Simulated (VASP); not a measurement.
Method: PBE GGA, VASP's PBE PAW potentials (set 64) (plane waves; VASP).

A VASP calculation is set up with these files.

**POSCAR**
```
La
3.7609530
  1.0000000000   0.0000000000   0.0000000000
 -0.4999998671   0.8660251803   0.0000000000
  0.0000000000   0.0000000000   6.1578275506
La
4
Cartesian
 -0.0081964112   0.5785039544   1.8560923803
  0.4994085446   0.2905730986   2.6725587352
 -0.0063964117   0.5749601794   3.4860878064
  0.5151855442   0.2880131282   4.3009161793
```

INCAR:
```
SYSTEM = La
PREC = Accurate; ENCUT = 240; LREAL = F
LASPH = T
EDIFF = 1E-03; NELM = 100; ALGO = Normal
LMAXMIX = 6
ISMEAR = 1; SIGMA = 0.05
GGA = PE
ISIF = 2
LWAVE = F; LCHARG = F
```

### KPOINTS
```
Automatic
0
G
  2 2 1
```

POTCAR, in this order: La (PBE.64 set). Program: vasp_std.

The cell holds a wide vacuum, so values per volume refer to the whole cell. Gaps are read on the run's mesh, which can miss a band edge.

**Question.** What does the run give for the energy per atom (σ→0), largest force, band gap (on the k-mesh)?

**Answer.** 
```
Property                                                     Value
------------------------  ----------------------------------------
energy per atom (σ→0)                               -5.756 eV/atom
band gap (on the k-mesh)  none (metal, semimetal or under 0.01 eV)
largest force                                           0.318 eV/Å
```

OSZICAR:
```
...
DAV:   8    -0.230836839516E+02    0.18096E+00   -0.89681E-01   384   0.514E+00    0.683E-01
DAV:   9    -0.230639539373E+02    0.19730E-01   -0.70553E-01   376   0.363E+00    0.565E-01
DAV:  10    -0.230343829277E+02    0.29571E-01   -0.25247E-01   376   0.225E+00    0.319E-01
DAV:  11    -0.230286724848E+02    0.57104E-02   -0.42783E-02   328   0.102E+00    0.192E-01
DAV:  12    -0.230272214524E+02    0.14510E-02   -0.12748E-02   224   0.643E-01    0.118E-01
DAV:  13    -0.230251981949E+02    0.20233E-02   -0.49413E-03   216   0.533E-01    0.661E-02
DAV:  14    -0.230256038765E+02   -0.40568E-03   -0.16487E-03   200   0.411E-01
   1 F= -.23025604E+02 E0= -.23022854E+02  d E =-.824876E-02
```

The cell is a hypothetical, unrelaxed slab of four La layers with vacuum. A 2×2×1 mesh is far too coarse for a metal, and EDIFF = 1E-03 is loose, so the energy and forces are what these settings give, not converged values.
